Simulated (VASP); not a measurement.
VASP runs on Bi (a7) share one base input (PBE GGA, plane waves, VASP's PBE PAW potentials (set 64)) and change the settings named in each case.

### INCAR
```
SYSTEM=Bi
PREC=Accurate; ENCUT=400; LREAL=F
LASPH=T
EDIFF=1E-6; NELM=100; ALGO=Normal
LMAXMIX=4
ISMEAR=1; SIGMA=0.1
GGA=PE
ISIF=2
LWAVE=F; LCHARG=F
```

**POSCAR**
```
Bi
1
    4.0758750000    -2.2930430000     0.0000000000
    4.0758750000     2.2930430000     0.0000000000
    2.8602970000     0.0000000000     3.6283500000
Bi
2
Direct
  0.2340000000   0.2340000000   0.2340000000
  0.7717770000   0.7717770000   0.7660000000
```

File KPOINTS:
```
Automatic mesh
0
Gamma
9 9 9
0 0 0
```

POTCAR, in this order: Bi_d (PBE.64 set). Program: vasp_std.

```json
[
 {"change": "base run", "E(σ→0) (eV/atom)": "-3.8404", "largest force (eV/Å)": "0.660"},
 {"change": "ENCUT = 520, POTCAR Bi (PBE.64 set)", "E(σ→0) (eV/atom)": "-3.8284", "largest force (eV/Å)": "[?]"},
 {"change": "ENCUT = 520", "E(σ→0) (eV/atom)": "-3.8404", "largest force (eV/Å)": "0.660"},
 {"change": "ENCUT = 800", "E(σ→0) (eV/atom)": "-3.8405", "largest force (eV/Å)": "0.660"}
]
```

Task: Some entries are withheld; supply them.

Result: 
- ENCUT = 520, POTCAR Bi (PBE.64 set), largest force (eV/Å): 0.688

Energies of different potentials or functionals have different zeros. Unless said otherwise, spin-orbit coupling is left out, though it shifts the bands of the heavy elements here.

Left out are runs that ran out of time, are held back, or changed the cell or the kind of run, fixed moments of cells without a moment, rows past the twelfth, gaps on odd meshes, pressures of charged cells and columns that move by less than the noise.

The compound is Bi in a distorted a7 structure: the cell is strained and one atom is moved off its site, which lowers the symmetry to C2/m. Nothing was relaxed, so the forces are those of this distorted cell, not of a7 Bi at equilibrium.
